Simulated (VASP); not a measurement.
OSZICAR of a VASP run on Hf5Sc (space group P-62m):

### OSZICAR
```
       N       E                     dE             d eps       ncg     rms          rms(c)
DAV:   1     0.384762115338E+03    0.38476E+03   -0.24252E+04  3072   0.111E+03
DAV:   2    -0.193952152340E+02   -0.40416E+03   -0.39796E+03  3040   0.405E+02
DAV:   3    -0.613552500339E+02   -0.41960E+02   -0.39662E+02  5000   0.103E+02
DAV:   4    -0.652247018319E+02   -0.38695E+01   -0.36060E+01  5040   0.247E+01
DAV:   5    -0.655240589766E+02   -0.29936E+00   -0.28485E+00  4760   0.540E+00    0.118E+02
DAV:   6    -0.632634209447E+02    0.22606E+01   -0.57693E+00  4272   0.160E+01    0.641E+01
DAV:   7    -0.627843430010E+02    0.47908E+00   -0.40834E+00  5144   0.158E+01    0.375E+01
DAV:   8    -0.625845440842E+02    0.19980E+00   -0.14517E+00  4232   0.797E+00    0.392E+00
DAV:   9    -0.625719758507E+02    0.12568E-01   -0.13398E-01  4704   0.219E+00    0.126E+00
DAV:  10    -0.625680849672E+02    0.38909E-02   -0.44934E-02  4208   0.193E+00    0.125E+00
DAV:  11    -0.625677002267E+02    0.38474E-03   -0.54861E-03  5016   0.698E-01    0.549E-01
DAV:  12    -0.625675627782E+02    0.13745E-03   -0.65297E-04  4272   0.148E-01    0.139E-01
DAV:  13    -0.625675636175E+02   -0.83932E-06   -0.99871E-05  4344   0.942E-02    0.369E-02
DAV:  14    -0.625675636494E+02   -0.31872E-07   -0.16793E-05  4320   0.309E-02    0.184E-02
DAV:  15    -0.625675631604E+02    0.48897E-06   -0.22838E-06  3056   0.109E-02
   1 F= -.62567563E+02 E0= -.62555800E+02  d E =-.235266E-01  mag=    -0.0000    -0.0000     0.0000
```

Question: Which electronic solver shows in the log?

Answer: It is blocked Davidson (ALGO = Normal, or the opening steps of other solvers). The INCAR had ALGO = Normal.

Question: How was spin treated?

Answer: With non-collinear spinors: mag has three components.

Question: Can the final energy be trusted as converged?

Answer: Self-consistency was reached. It stopped with EDIFF = 1E-6, NELM = 100 (PBEsol GGA with spin-orbit coupling, plane waves, VASP's PBE PAW potentials (set 64)).

The structure comes from a computed database's Hf5Sc entry (P-62m); how it stands against other phases isn't given here. The cell was not relaxed at this level. The run is one of a series of settings (GGA_COMPAT = .FALSE., LNONCOLLINEAR = .TRUE., LSORBIT = .TRUE., MAGMOM = 0.0 0.0 0.0 0.0 0.0 0.0 0.0 0.0 0.0 0.0 0.0 0.0 0.0 0.0 0.0 0.0 0.0 0.0, program vasp_ncl against the base run), some of them coarse on purpose.
